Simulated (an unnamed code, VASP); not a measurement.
## Two plane-wave programs on K3Si4

```xyz
7
Lattice="5.0066 0.0000 0.0000 0.0000 5.0066 0.0000 0.0000 0.0000 5.0066" Properties=species:S:1:pos:R:3 pbc="T T T"
K     2.5033    0.0000    0.0000
K     0.0000    2.5033    0.0000
K     0.0000    0.0000    2.5033
Si    0.0000    2.5033    2.5033
Si    2.5033    0.0000    2.5033
Si    2.5033    2.5033    0.0000
Si    2.5033    2.5033    2.5033
```

Alike in both runs: task relaxation of cell and atoms; functional PBE; k mesh 4 × 4 × 4; occupations gaussian, width 0.1 eV; no spin polarisation.

|  | VASP | unnamed code |
| --- | --- | --- |
| version | VASP 6.6.1 | unnamed code |
| potentials or method | VASP PAW PBE potentials, release 64 (K_sv, Si) | scalar-relativistic, plane waves, PAW |
| plane-wave cutoff (eV) | 600 | 420 |
| valence electrons in the cell | 43 | 43 |

```csv
,VASP,unnamed code,unnamed code less VASP
"gap on the k mesh at the Fermi level, each at its own relaxed structure (eV)",none,none,-
relaxed volume (Å³/atom),32.94,32.95,+0.014
relaxed cell length with the largest relative difference (Å),6.132,6.133,+0.0009
energy change over the relaxation (meV/atom),-1133,-1119,+14.9
```

A gap of «none» marks a metal or a gap that the smearing closes.

Caveats: the volume moved by over 15 % (VASP).

Cost of the runs:

- unnamed code: 7.9 s of wall time on 1 thread of an AMD EPYC 9R45 (Zen 5), started by `dft run input.yaml --threads 1 --pin off --max-ram 2048MiB --backend cpu --events-out ev --progress --plain --runs-dir out`.

Each time is that of a single run on a shared host, so it is rough. The unnamed code's time covers its whole relaxation, of 9 steps. The unnamed code was a development build. These times show the scale of the cost.
